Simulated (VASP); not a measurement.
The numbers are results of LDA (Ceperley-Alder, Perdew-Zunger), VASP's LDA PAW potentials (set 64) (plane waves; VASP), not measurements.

VASP input:

**KPOINTS**
```
Automatic
0
Gamma
 11 11 9
```

### POSCAR
```
AlB2
2.974090
  0.4999999861  -0.8660252289   0.0000000000
  0.4999999861   0.8660252289   0.0000000000
  0.0000000000   0.0000000000   1.0877408383
Al B
1 2
Cartesian
  0.0000000000   0.0000000000   0.0000000000
  0.4999999861   0.2886756536   0.5438704192
  0.4999999861  -0.2886756536   0.5438704192
```

**INCAR**
```
# general
SYSTEM = AlB2
PREC   = Accurate
ENCUT  = 650
LREAL  = .FALSE.
LASPH  = .TRUE.

# electronic loop
EDIFF  = 1E-7
NELM   = 100
ALGO   = Normal

# smearing
ISMEAR = 1
SIGMA  = 0.1

# ions
IBRION = 6
NSW    = 1
ISIF   = 3
POTIM  = 0.015
NFREE  = 2

# output
LWAVE  = .FALSE.
LCHARG = .FALSE.
```

POTCAR, in this order: Al B (LDA.64 set). Program: vasp_std.

The run wrote:

**OSZICAR**
```
...
DAV:   1    -0.193540163484E+02   -0.38109E-02   -0.30203E-01  7272   0.374E+00    0.346E-01
DAV:   2    -0.193514874881E+02    0.25289E-02   -0.27646E-03  6152   0.470E-01    0.198E-01
DAV:   3    -0.193502018746E+02    0.12856E-02   -0.21643E-03  7320   0.312E-01    0.747E-03
DAV:   4    -0.193502052731E+02   -0.33985E-05   -0.34545E-05  5840   0.625E-02    0.628E-03
DAV:   5    -0.193502054706E+02   -0.19745E-06   -0.21553E-07  8360   0.494E-03    0.614E-04
DAV:   6    -0.193502054703E+02    0.23124E-09   -0.24954E-09  4536   0.569E-04
  11 F= -.19350205E+02 E0= -.19350206E+02  d E =0.140551E-06
       N       E                     dE             d eps       ncg     rms          rms(c)
DAV:   1    -0.193517763222E+02   -0.15709E-02   -0.21910E-01  7352   0.320E+00    0.227E-01
DAV:   2    -0.193507498198E+02    0.10265E-02   -0.17746E-03  6184   0.387E-01    0.136E-01
DAV:   3    -0.193502116144E+02    0.53821E-03   -0.11681E-03  7280   0.228E-01    0.124E-02
DAV:   4    -0.193502262817E+02   -0.14667E-04   -0.28479E-05  6144   0.517E-02    0.203E-03
DAV:   5    -0.193502294092E+02   -0.31274E-05   -0.45686E-07  8016   0.590E-03    0.682E-04
DAV:   6    -0.193502296348E+02   -0.22566E-06   -0.23720E-08  4592   0.120E-03    0.227E-04
DAV:   7    -0.193502296808E+02   -0.45949E-07   -0.10493E-09  3680   0.325E-04
  12 F= -.19350230E+02 E0= -.19350241E+02  d E =0.325996E-04
       N       E                     dE             d eps       ncg     rms          rms(c)
DAV:   1    -0.193539869503E+02   -0.37573E-02   -0.32338E-01  7136   0.383E+00    0.346E-01
DAV:   2    -0.193515108386E+02    0.24761E-02   -0.32435E-03  6128   0.516E-01    0.198E-01
DAV:   3    -0.193502259011E+02    0.12849E-02   -0.21691E-03  7088   0.312E-01    0.741E-03
DAV:   4    -0.193502294877E+02   -0.35866E-05   -0.36281E-05  5904   0.634E-02    0.565E-03
DAV:   5    -0.193502296963E+02   -0.20858E-06   -0.20791E-07  8264   0.525E-03    0.150E-03
DAV:   6    -0.193502296953E+02    0.98180E-09   -0.22395E-08  4688   0.125E-03
  13 F= -.19350230E+02 E0= -.19350241E+02  d E =0.326114E-04
       N       E                     dE             d eps       ncg     rms          rms(c)
DAV:   1    -0.193507436909E+02   -0.51399E-03   -0.16046E-01  4384   0.315E+00    0.151E-01
DAV:   2    -0.193502501440E+02    0.49355E-03   -0.16804E-03  4032   0.421E-01    0.952E-02
DAV:   3    -0.193498139469E+02    0.43620E-03   -0.68242E-04  4368   0.175E-01    0.649E-03
DAV:   4    -0.193498130334E+02    0.91351E-06   -0.14779E-05  3640   0.394E-02    0.296E-03
DAV:   5    -0.193498127084E+02    0.32502E-06   -0.14683E-06  4616   0.829E-03    0.387E-04
DAV:   6    -0.193498127742E+02   -0.65858E-07   -0.43368E-08  2568   0.212E-03
  14 F= -.19349813E+02 E0= -.19349626E+02  d E =-.560672E-03
       N       E                     dE             d eps       ncg     rms          rms(c)
DAV:   1    -0.193498726936E+02   -0.59985E-04   -0.72189E-02  2968   0.231E+00    0.652E-02
DAV:   2    -0.193498470003E+02    0.25693E-04   -0.10236E-03  4784   0.320E-01    0.390E-02
DAV:   3    -0.193498119544E+02    0.35046E-04   -0.15734E-04  3656   0.846E-02    0.649E-03
DAV:   4    -0.193498126656E+02   -0.71121E-06   -0.53534E-06  3800   0.227E-02    0.397E-03
DAV:   5    -0.193498128444E+02   -0.17872E-06   -0.10345E-07  4160   0.326E-03    0.231E-04
DAV:   6    -0.193498128439E+02    0.45168E-09   -0.64833E-09  2224   0.662E-04
  15 F= -.19349813E+02 E0= -.19349626E+02  d E =-.560680E-03
       N       E                     dE             d eps       ncg     rms          rms(c)
DAV:   1    -0.193493835325E+02    0.42931E-03   -0.59832E-02  1528   0.209E+00    0.580E-02
DAV:   2    -0.193493973238E+02   -0.13791E-04   -0.16192E-03  2048   0.389E-01    0.329E-02
DAV:   3    -0.193493598257E+02    0.37498E-04   -0.13315E-04  1728   0.846E-02    0.928E-03
DAV:   4    -0.193493576906E+02    0.21351E-05   -0.10856E-05  1736   0.299E-02    0.427E-03
DAV:   5    -0.193493562173E+02    0.14734E-05   -0.27004E-06  1936   0.109E-02    0.443E-04
DAV:   6    -0.193493562043E+02    0.12919E-07   -0.10449E-07  1208   0.310E-03
  16 F= -.19349356E+02 E0= -.19349169E+02  d E =-.560587E-03
       N       E                     dE             d eps       ncg     rms          rms(c)
DAV:   1    -0.193495264365E+02   -0.17022E-03   -0.14093E-01  1648   0.314E+00    0.100E-01
DAV:   2    -0.193494433780E+02    0.83058E-04   -0.37986E-03  1832   0.618E-01    0.537E-02
DAV:   3    -0.193493527364E+02    0.90642E-04   -0.53428E-04  1648   0.172E-01    0.113E-02
DAV:   4    -0.193493558764E+02   -0.31400E-05   -0.34187E-05  1544   0.562E-02    0.705E-03
DAV:   5    -0.193493561952E+02   -0.31886E-06   -0.25162E-07  2000   0.582E-03    0.580E-04
DAV:   6    -0.193493561994E+02   -0.41894E-08   -0.13473E-09  1008   0.420E-04
  17 F= -.19349356E+02 E0= -.19349169E+02  d E =-.560589E-03
       N       E                     dE             d eps       ncg     rms          rms(c)
DAV:   1    -0.193486434730E+02    0.71272E-03   -0.26432E-01  4968   0.459E+00    0.131E-01
DAV:   2    -0.193482524533E+02    0.39102E-03   -0.30260E-03  8672   0.555E-01    0.698E-02
DAV:   3    -0.193480295239E+02    0.22293E-03   -0.79622E-04  6264   0.208E-01    0.962E-03
DAV:   4    -0.193480270503E+02    0.24736E-05   -0.41225E-05  6896   0.623E-02    0.581E-03
DAV:   5    -0.193480239934E+02    0.30568E-05   -0.11939E-05  7000   0.246E-02    0.866E-04
DAV:   6    -0.193480240271E+02   -0.33686E-07   -0.57008E-07  6152   0.725E-03
  18 F= -.19348024E+02 E0= -.19347911E+02  d E =-.338647E-03
       N       E                     dE             d eps       ncg     rms          rms(c)
DAV:   1    -0.193506536240E+02   -0.26296E-02   -0.54179E-01  4912   0.648E+00    0.255E-01
DAV:   2    -0.193486830529E+02    0.19706E-02   -0.58453E-03  7416   0.721E-01    0.129E-01
DAV:   3    -0.193480176591E+02    0.66539E-03   -0.25925E-03  6960   0.375E-01    0.141E-02
DAV:   4    -0.193480241647E+02   -0.65056E-05   -0.98119E-05  6072   0.100E-01    0.859E-03
DAV:   5    -0.193480240160E+02    0.14874E-06   -0.89980E-07  8096   0.952E-03    0.109E-03
DAV:   6    -0.193480240130E+02    0.30365E-08   -0.16317E-08  4592   0.118E-03
  19 F= -.19348024E+02 E0= -.19347911E+02  d E =-.338656E-03
       N       E                     dE             d eps       ncg     rms          rms(c)
DAV:   1    -0.193511019707E+02   -0.30780E-02   -0.43323E-01  1936   0.603E+00    0.134E-01
DAV:   2    -0.193502922385E+02    0.80973E-03   -0.37017E-03  3288   0.603E-01    0.764E-02
DAV:   3    -0.193496081859E+02    0.68405E-03   -0.11551E-03  2664   0.242E-01    0.176E-02
DAV:   4    -0.193495093967E+02    0.98789E-04   -0.10007E-04  2776   0.869E-02    0.579E-03
DAV:   5    -0.193494677412E+02    0.41655E-04   -0.13247E-05  3088   0.281E-02    0.152E-03
DAV:   6    -0.193494656287E+02    0.21126E-05   -0.63261E-07  2400   0.766E-03    0.365E-04
DAV:   7    -0.193494653189E+02    0.30972E-06   -0.12401E-08  1576   0.956E-04    0.107E-04
DAV:   8    -0.193494653578E+02   -0.38848E-07   -0.11864E-09  1312   0.323E-04
  20 F= -.19349465E+02 E0= -.19349280E+02  d E =-.555118E-03
       N       E                     dE             d eps       ncg     rms          rms(c)
DAV:   1    -0.193510472225E+02   -0.15819E-02   -0.74647E-01  1920   0.755E+00    0.191E-01
DAV:   2    -0.193498613875E+02    0.11858E-02   -0.78711E-03  2984   0.851E-01    0.948E-02
DAV:   3    -0.193494595170E+02    0.40187E-03   -0.18914E-03  2576   0.315E-01    0.155E-02
DAV:   4    -0.193494652063E+02   -0.56894E-05   -0.95443E-05  2448   0.976E-02    0.673E-03
DAV:   5    -0.193494653143E+02   -0.10792E-06   -0.19206E-06  3040   0.117E-02    0.174E-03
DAV:   6    -0.193494653544E+02   -0.40135E-07   -0.34624E-08  1984   0.193E-03
  21 F= -.19349465E+02 E0= -.19349280E+02  d E =-.555139E-03
```

**OUTCAR**
```
------------------------ aborting loop because EDIFF is reached ----------------------------------------
  FORCE on cell =-STRESS in cart. coord.  units (eV):
  Direction    XX          YY          ZZ          XY          YZ          ZX
  --------------------------------------------------------------------------------------
  Total       -0.0135937     -0.0135937      0.0078921      0.0000000     -0.0000000      0.0000000
  in kB       -0.8788835     -0.8788832      0.5102502      0.0000000     -0.0000000      0.0000000
  external PRESSURE =      -0.4158388 kB  Pullay stress =       0.0000000 kB
  volume of cell :       24.78
      direct lattice vectors                 reciprocal lattice vectors
     1.487044959 -2.575636973  0.000000000     0.336237312 -0.194126737  0.000000000
     1.487044959  2.575636973  0.000000000     0.336237312  0.194126737  0.000000000
     0.000000000  0.000000000  3.235039150     0.000000000  0.000000000  0.309115270
 POSITION                                       TOTAL-FORCE (eV/Angst)
 -----------------------------------------------------------------------------------
      0.00000      0.00000      0.00000         0.000000      0.000000     -0.060855
      1.48704      0.85855      1.60252        -0.000000     -0.000000      0.107130
      1.48704     -0.85855      1.61752        -0.000000      0.000000     -0.046275
 -----------------------------------------------------------------------------------
    total drift:                               -0.000000     -0.000000      0.000021
  FREE ENERGIE OF THE ION-ELECTRON SYSTEM (eV)
  ---------------------------------------------------
  free  energy   TOTEN  =       -19.3494653544 eV

  energy  without entropy=      -19.3489102157  energy(sigma->0) =      -19.34928031

   1 f  =   29.339622 THz   184.346284 2PiTHz  978.664460 cm-1   121.338874 meV
             X         Y         Z           dx          dy          dz
      0.000000  0.000000  0.000000    -0.000000   -0.000000   -0.000000
      1.487045  0.858547  1.617520     0.707107   -0.000000    0.000000
      1.487045 -0.858547  1.617520    -0.707107    0.000000    0.000000

   2 f  =   29.339617 THz   184.346252 2PiTHz  978.664289 cm-1   121.338853 meV
             X         Y         Z           dx          dy          dz
      0.000000  0.000000  0.000000    -0.000000   -0.000000   -0.000000
      1.487045  0.858547  1.617520     0.000000    0.707107   -0.000000
      1.487045 -0.858547  1.617520    -0.000000   -0.707107   -0.000000

   3 f  =   15.201795 THz    95.515694 2PiTHz  507.077293 cm-1    62.869543 meV
             X         Y         Z           dx          dy          dz
      0.000000  0.000000  0.000000    -0.000000    0.000000   -0.000000
      1.487045  0.858547  1.617520     0.000000   -0.000000   -0.707107
      1.487045 -0.858547  1.617520     0.000000   -0.000000    0.707107

   4 f  =   12.854522 THz    80.767341 2PiTHz  428.780685 cm-1    53.162006 meV
             X         Y         Z           dx          dy          dz
      0.000000  0.000000  0.000000    -0.000000   -0.000000    0.667031
      1.487045  0.858547  1.617520     0.000000    0.000000   -0.526816
      1.487045 -0.858547  1.617520     0.000000    0.000000   -0.526816

   5 f  =    9.094321 THz    57.141303 2PiTHz  303.353891 cm-1    37.611072 meV
             X         Y         Z           dx          dy          dz
      0.000000  0.000000  0.000000    -0.666701   -0.000000   -0.000000
      1.487045  0.858547  1.617520     0.527024    0.000000    0.000000
      1.487045 -0.858547  1.617520     0.527024    0.000000    0.000000

   6 f  =    9.094319 THz    57.141293 2PiTHz  303.353838 cm-1    37.611065 meV
             X         Y         Z           dx          dy          dz
      0.000000  0.000000  0.000000     0.000000   -0.666701    0.000000
      1.487045  0.858547  1.617520    -0.000000    0.527024    0.000000
      1.487045 -0.858547  1.617520    -0.000000    0.527024    0.000000

   7 f/i=    0.000788 THz     0.004953 2PiTHz    0.026297 cm-1     0.003260 meV
             X         Y         Z           dx          dy          dz
      0.000000  0.000000  0.000000    -0.000000   -0.000000   -0.745030
      1.487045  0.858547  1.617520    -0.000000   -0.000000   -0.471662
      1.487045 -0.858547  1.617520    -0.000000   -0.000000   -0.471662

   8 f/i=    0.003470 THz     0.021802 2PiTHz    0.115742 cm-1     0.014350 meV
             X         Y         Z           dx          dy          dz
      0.000000  0.000000  0.000000     0.016670   -0.745139    0.000000
      1.487045  0.858547  1.617520     0.010544   -0.471311    0.000000
      1.487045 -0.858547  1.617520     0.010544   -0.471311    0.000000

   9 f/i=    0.003470 THz     0.021802 2PiTHz    0.115742 cm-1     0.014350 meV
             X         Y         Z           dx          dy          dz
      0.000000  0.000000  0.000000    -0.745139   -0.016670    0.000000
      1.487045  0.858547  1.617520    -0.471311   -0.010544    0.000000
      1.487045 -0.858547  1.617520    -0.471311   -0.010544    0.000000

 ELASTIC MODULI CONTR FROM IONIC RELAXATION (kBar)
 Direction    XX          YY          ZZ          XY          YZ          ZX
 --------------------------------------------------------------------------------
 XX         -68.6958     68.6957      0.0000     -0.0000      0.0000      0.0000
 YY          68.6957    -68.6957      0.0000      0.0000      0.0000      0.0000
 ZZ           0.0000      0.0000      0.0000      0.0000      0.0000      0.0000
 XY          -0.0000      0.0000      0.0000    -68.6957      0.0000      0.0000
 YZ           0.0000      0.0000      0.0000      0.0000      0.0000      0.0000
 ZX           0.0000      0.0000      0.0000      0.0000      0.0000      0.0000
 --------------------------------------------------------------------------------

 TOTAL ELASTIC MODULI (kBar)
 Direction    XX          YY          ZZ          XY          YZ          ZX
 --------------------------------------------------------------------------------
 XX        6106.7627   1149.2769    -49.8196     -0.0000     -0.0000      0.0000
 YY        1149.2769   6106.7584    -49.8196      0.0000      0.0000     -0.0000
 ZZ         -49.8196    -49.8196   4575.3914     -0.0000      0.0000      0.0000
 XY          -0.0000      0.0000     -0.0000   2478.7418      0.0000      0.0000
 YZ           0.0000      0.0000      0.0000     -0.0000    212.3003      0.0000
 ZX           0.0000      0.0000      0.0000      0.0000      0.0000    212.3004
 --------------------------------------------------------------------------------
```
(Selected blocks of OUTCAR.)

Finite-difference elastic constants of metals are sensitive to mesh and smearing; shear constants can be off by tens of GPa.

The compound is AlB2 in the AlB2 type structure. It was relaxed first. The electron count is odd and the run is not spin-polarised, which forces a metal.
